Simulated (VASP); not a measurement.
These are HSE06 screened hybrid, VASP's PBE PAW potentials (set 64) (plane waves; VASP 6.6.1) values and carry that method's errors.

The input files of a VASP run:

File KPOINTS:
```
Automatic mesh
0
Gamma
1 1 1
0 0 0
```

**INCAR**
```
SYSTEM=Ga35N37
PREC=Normal; ENCUT=400; LREAL=Auto
LASPH=.TRUE.; ISYM=0; NELECT=291.0
EDIFF=1E-5; NELM=50; NELMIN=4
ALGO=Normal; LMAXMIX=4
ISMEAR=0; SIGMA=0.05
GGA=PE; LHFCALC=.TRUE.; AEXX=0.25
HFSCREEN=0.2; PRECFOCK=Fast
ISPIN=2; MAGMOM=72*0.0139; NUPDOWN=1
ISIF=0
LWAVE=.FALSE.; LCHARG=.FALSE.; LORBIT=10
```

File POSCAR:
```
Ga35N37
1
    4.8683178927    -8.4321738171     0.0000000000
    4.8683178927     8.4321738171     0.0000000000
    0.0000000000     0.0000000000    10.5562839806
Ga N
35 37
Direct
  0.2234532191   0.1124461037   0.2501682157
  0.1131220224   0.2244740107   0.9995872101
  0.2217898754   0.1107084900   0.7516319342
  0.1113928018   0.2230479557   0.4987238148
  0.2225434190   0.4433027242   0.2567213608
  0.1128647326   0.5557032841   0.9995275251
  0.2183783160   0.4402754298   0.7413312393
  0.1110572597   0.5544548589   0.4994476718
  0.2225062783   0.7777840232   0.2494597046
  0.1112711832   0.8893772847   0.0010426385
  0.2212644338   0.7782596853   0.7515702587
  0.1127160892   0.8905618859   0.4996148426
  0.5555565345   0.1113111730   0.2508616409
  0.4449799194   0.2239878106   0.0009254617
  0.5565996377   0.1116639188   0.7510578335
  0.4448232712   0.2254796112   0.5006571643
  0.5534383518   0.4478015687   0.2577838176
  0.4441119234   0.5549989346   0.9990634530
  0.5594740363   0.4437982706   0.7432224423
  0.5539844906   0.7718405757   0.2564675653
  0.4447286154   0.8876802763   0.0002182454
  0.5593798889   0.7812545604   0.7438830174
  0.4434058428   0.8857389577   0.5010529410
  0.8888101811   0.1118601781   0.2509570080
  0.7773398570   0.2222997367   0.0013665376
  0.8890523848   0.1122178330   0.7512620334
  0.7774344674   0.2215648518   0.4991862532
  0.8892548403   0.4442170719   0.2508447563
  0.7754101903   0.5540218098   0.0004185589
  0.8898564707   0.4439366825   0.7512919571
  0.7762078947   0.5561407306   0.5003733498
  0.8884611511   0.7769298398   0.2495945172
  0.7757561574   0.8878190187   0.0001983237
  0.8896385937   0.7785307495   0.7520752199
  0.7787483341   0.8870729031   0.5003494064
  0.2230529675   0.1113778091   0.4389037545
  0.1112745849   0.2230889038   0.1877810792
  0.2219926126   0.1112815989   0.9390378924
  0.1106738306   0.2201989522   0.6880348160
  0.2109476681   0.4388776721   0.4412277302
  0.1120622775   0.5546121876   0.1882350587
  0.2257427124   0.4460927996   0.9301772990
  0.1120952650   0.5573861569   0.6883370301
  0.2219356945   0.7774748886   0.4388769798
  0.1102299646   0.8884080616   0.1888197560
  0.2217590908   0.7782759898   0.9389758095
  0.1105840526   0.8885627780   0.6884151301
  0.5546787757   0.1095102960   0.4403028867
  0.4462891312   0.2259666759   0.1902907558
  0.5555706007   0.1110998655   0.9391237920
  0.4438082032   0.2221898350   0.6890639779
  0.5553697576   0.4522270133   0.4478463620
  0.4429296359   0.5546423410   0.1870706645
  0.4522843575   0.5620756255   0.5237826543
  0.5546346390   0.4463858341   0.9309002571
  0.4534663666   0.5626269541   0.6484821191
  0.5544774480   0.7670076136   0.4511164365
  0.4462588989   0.8865162723   0.1906032438
  0.5548543281   0.7747258391   0.9314254747
  0.4434878792   0.8878156285   0.6891816440
  0.8863548319   0.1079063739   0.4389838278
  0.7785437941   0.2228420265   0.1887448454
  0.8888779485   0.1105435774   0.9390594734
  0.7781822412   0.2226961577   0.6885862362
  0.8869309239   0.4449899727   0.4395271804
  0.7752438694   0.5544986513   0.1893276069
  0.8888926042   0.4448167863   0.9389074084
  0.7803134107   0.5577420499   0.6888596820
  0.8903355994   0.7775128846   0.4384969591
  0.7756352041   0.8870637809   0.1895479597
  0.8874741646   0.7770903169   0.9392817011
  0.7797360002   0.8893130301   0.6890865952
```

POTCAR, in this order: Ga N (PBE.64 set). Program: vasp_gam. Read from the step before: WAVECAR.

What VASP printed:

OUTCAR:
```
 ion  position               nearest neighbor table
   1  0.223  0.112  0.250-  49 1.98  37 1.99  36 1.99  45 2.00   4 3.23   5 3.23  14 3.23  12 3.23
                            10 3.23  16 3.24  13 3.24  17 3.24   2 3.24   9 3.25  24 3.26  32 3.26
   2  0.113  0.224  1.000-  38 1.98  37 1.99  63 2.00  42 2.01   3 3.22  18 3.22   6 3.23  26 3.23
                            14 3.23   1 3.24  10 3.25  24 3.26  25 3.26   7 3.28  33 3.28   5 3.28
   3  0.222  0.111  0.752-  39 1.98  38 1.98  51 1.99  47 1.99   2 3.22  10 3.23   7 3.23  34 3.23
                            11 3.23  14 3.24  12 3.24  26 3.25  16 3.25  15 3.26   4 3.26  19 3.27
   4  0.111  0.223  0.499-  40 1.92  36 1.99  39 2.00  61 2.00   7 3.15   5 3.16  24 3.22   1 3.23
                             8 3.23  16 3.23  12 3.24  27 3.24  35 3.26  26 3.26   3 3.26
   5  0.223  0.443  0.257-  40 1.95  37 1.99  53 2.00  41 2.01   4 3.16   8 3.18  17 3.20  20 3.21
                             1 3.23  24 3.24  28 3.25   9 3.26   2 3.28   6 3.30  18 3.30
   6  0.113  0.556  1.000-  46 1.98  41 1.99  67 1.99  42 2.01  11 3.22  30 3.23   2 3.23  18 3.23
                            21 3.23   9 3.24  28 3.25  25 3.26  10 3.26  29 3.28   5 3.30   7 3.30
   7  0.218  0.440  0.741-  39 1.94  43 1.97  42 1.99  56 2.21   4 3.15   8 3.16  26 3.20  30 3.22
                             3 3.23   2 3.28  11 3.28   6 3.30  19 3.30  22 3.32  18 3.32
   8  0.111  0.554  0.499-  40 1.92  44 1.99  65 1.99  43 1.99   7 3.16   5 3.18  28 3.22   4 3.23
                            23 3.23   9 3.24  27 3.24  30 3.25  11 3.26  12 3.26  31 3.27
   9  0.223  0.778  0.249-  45 1.99  58 1.99  41 1.99  44 2.00  10 3.23  21 3.23   6 3.24  12 3.24
                             8 3.24  23 3.24  13 3.25  28 3.25  32 3.25   1 3.25  20 3.26   5 3.26
  10  0.111  0.889  0.001-  46 1.98  45 1.98  38 1.98  71 2.00  34 3.22   9 3.23  11 3.23  32 3.23
                             3 3.23   1 3.23  14 3.25   2 3.25  21 3.26   6 3.26  33 3.26  29 3.27
  11  0.221  0.778  0.752-  46 1.98  43 1.98  47 1.98  60 1.99   6 3.22  10 3.23  34 3.23  21 3.23
                             3 3.23  23 3.24  30 3.24  12 3.25  15 3.26   8 3.26  22 3.28   7 3.28
  12  0.113  0.891  0.500-  36 1.97  44 1.98  69 1.98  47 1.99   1 3.23  35 3.23   9 3.24  23 3.24
                             4 3.24   3 3.24  32 3.25  11 3.25  16 3.25  34 3.26   8 3.26  31 3.27
...
```

### OSZICAR
```
       N       E                     dE             d eps       ncg     rms          rms(c)
DAV:   1    -0.521324470668E+03   -0.52132E+03   -0.22646E+01   746   0.124E+01    0.939E+00
DAV:   2    -0.521488241951E+03   -0.16377E+00   -0.81308E-01   864   0.164E+00    0.640E+00
DAV:   3    -0.521444400780E+03    0.43841E-01   -0.73555E-02   840   0.616E-01    0.376E+00
DAV:   4    -0.521423047406E+03    0.21353E-01   -0.22937E-02   848   0.332E-01    0.215E+00
DAV:   5    -0.521417696296E+03    0.53511E-02   -0.13921E-02   872   0.234E-01    0.118E+00
DAV:   6    -0.521416120735E+03    0.15756E-02   -0.41744E-03   864   0.124E-01    0.657E-01
DAV:   7    -0.521415837534E+03    0.28320E-03   -0.27477E-03   872   0.900E-02    0.366E-01
DAV:   8    -0.521415927528E+03   -0.89994E-04   -0.14951E-03   840   0.608E-02    0.209E-01
DAV:   9    -0.521416081840E+03   -0.15431E-03   -0.97895E-04   832   0.478E-02    0.120E-01
DAV:  10    -0.521416220368E+03   -0.13853E-03   -0.59948E-04   840   0.341E-02    0.723E-02
DAV:  11    -0.521416322909E+03   -0.10254E-03   -0.39371E-04   816   0.266E-02    0.471E-02
DAV:  12    -0.521416394076E+03   -0.71167E-04   -0.25627E-04   784   0.213E-02    0.323E-02
DAV:  13    -0.521416442492E+03   -0.48416E-04   -0.16682E-04   760   0.171E-02    0.239E-02
DAV:  14    -0.521416474622E+03   -0.32130E-04   -0.10818E-04   672   0.137E-02    0.183E-02
DAV:  15    -0.521416495760E+03   -0.21138E-04   -0.71929E-05   624   0.114E-02    0.146E-02
DAV:  16    -0.521416509599E+03   -0.13839E-04   -0.47092E-05   568   0.941E-03    0.116E-02
DAV:  17    -0.521416518626E+03   -0.90274E-05   -0.31171E-05   536   0.784E-03
   1 F= -.52141652E+03 E0= -.52141652E+03  d E =-.431741E-15  mag=     1.0000
```

File OUTCAR:
```
------------------------ aborting loop because EDIFF is reached ----------------------------------------
  volume of cell :      866.68
      direct lattice vectors                 reciprocal lattice vectors
     4.868317893 -8.432173817  0.000000000     0.102704879 -0.059296690  0.000000000
     4.868317893  8.432173817  0.000000000     0.102704879  0.059296690  0.000000000
     0.000000000  0.000000000 10.556283981     0.000000000  0.000000000  0.094730305
  FREE ENERGIE OF THE ION-ELECTRON SYSTEM (eV)
  ---------------------------------------------------
  free  energy   TOTEN  =      -521.4165186261 eV

  energy  without entropy=     -521.4165186261  energy(sigma->0) =     -521.41651863

  exchange ACFDT corr.  =         0.00000000  see jH, gK, PRB 81, 115126

 total charge

# of ion       s       p       d       tot
------------------------------------------
    1        1.017   1.383   0.376   2.777
    2        1.019   1.375   0.373   2.767
    3        1.019   1.401   0.386   2.806
    4        1.027   1.425   0.399   2.850
    5        1.017   1.389   0.382   2.789
    6        1.017   1.365   0.369   2.751
    7        1.041   1.296   0.342   2.679
    8        1.028   1.431   0.402   2.860
    9        1.017   1.384   0.377   2.778
   10        1.019   1.396   0.382   2.798
   11        1.020   1.405   0.388   2.813
   12        1.020   1.404   0.387   2.810
   13        1.013   1.366   0.369   2.748
   14        1.015   1.354   0.364   2.734
   15        1.019   1.382   0.376   2.777
   16        1.021   1.377   0.374   2.772
   17        1.015   1.359   0.365   2.740
   18        1.021   1.399   0.385   2.805
   19        1.025   1.333   0.360   2.719
   20        1.012   1.340   0.356   2.708
   21        1.015   1.350   0.362   2.727
   22        1.025   1.353   0.367   2.744
   23        1.021   1.377   0.375   2.773
   24        1.016   1.382   0.377   2.775
   25        1.019   1.395   0.383   2.797
   26        1.022   1.396   0.382   2.800
   27        1.015   1.388   0.381   2.784
   28        1.016   1.380   0.376   2.772
   29        1.019   1.372   0.372   2.763
   30        1.021   1.393   0.380   2.794
   31        1.030   1.436   0.400   2.866
   32        1.020   1.399   0.385   2.804
   33        1.019   1.375   0.373   2.767
   34        1.021   1.415   0.392   2.828
   35        1.029   1.427   0.395   2.851
   36        1.233   2.457   0.000   3.690
   37        1.235   2.446   0.000   3.681
   38        1.236   2.455   0.000   3.690
   39        1.239   2.456   0.000   3.696
   40        1.256   2.390   0.000   3.645
   41        1.235   2.442   0.000   3.678
   42        1.242   2.428   0.000   3.671
   43        1.239   2.449   0.000   3.688
   44        1.233   2.452   0.000   3.685
   45        1.234   2.453   0.000   3.687
   46        1.236   2.455   0.000   3.690
   47        1.234   2.453   0.000   3.687
   48        1.244   2.432   0.000   3.676
   49        1.238   2.439   0.000   3.677
   50        1.236   2.449   0.000   3.684
   51        1.237   2.453   0.000   3.690
   52        1.272   2.332   0.000   3.604
   53        1.234   2.450   0.000   3.684
   54        1.414   2.062   0.000   3.476
   55        1.238   2.436   0.000   3.674
   56        1.251   2.512   0.000   3.763
   57        1.272   2.318   0.000   3.589
   58        1.238   2.434   0.000   3.672
   59        1.238   2.437   0.000   3.674
   60        1.236   2.452   0.000   3.688
   61        1.242   2.443   0.000   3.685
   62        1.234   2.457   0.000   3.691
   63        1.235   2.448   0.000   3.684
   64        1.235   2.452   0.000   3.687
   65        1.242   2.441   0.000   3.682
   66        1.236   2.441   0.000   3.677
   67        1.235   2.450   0.000   3.685
   68        1.236   2.457   0.000   3.693
   69        1.232   2.458   0.000   3.690
   70        1.236   2.439   0.000   3.676
   71        1.235   2.452   0.000   3.687
   72        1.235   2.460   0.000   3.695
--------------------------------------------------
tot         81.742 138.345  13.214 233.300

 magnetization (x)

# of ion       s       p       d       tot
------------------------------------------
    1        0.007  -0.000  -0.000   0.006
    2        0.008   0.000  -0.000   0.008
    3        0.006  -0.001  -0.000   0.005
    4        0.002   0.001   0.002   0.004
    5        0.003  -0.000   0.002   0.004
    6        0.008   0.000  -0.000   0.008
    7        0.033   0.016   0.001   0.050
    8        0.001  -0.000   0.002   0.003
    9        0.007  -0.000  -0.000   0.006
   10        0.008  -0.000  -0.000   0.007
   11        0.006  -0.001  -0.000   0.005
   12        0.006  -0.000  -0.000   0.005
   13        0.008  -0.000  -0.000   0.007
...
```
(Selected blocks of OUTCAR.)

This is a single-point run: its electronic loop converged, and the ions were held fixed, not relaxed with HSE06. The cell is charged, with a uniform compensating background. The unpaired spin is mostly s-like and spread thinly over nearly all atoms, so the added electron sits largely in a conduction-band-like state, not in a level bound to the defect. The supercell is sampled at Γ alone, which is coarse: total energies, pressure and levels can be off, energies of defects by several tenths of an eV.

The cell is a supercell with a defect, built from GaN (wurtzite): N_Ga, charge -1. The cell's shape comes from a PBE relaxation.
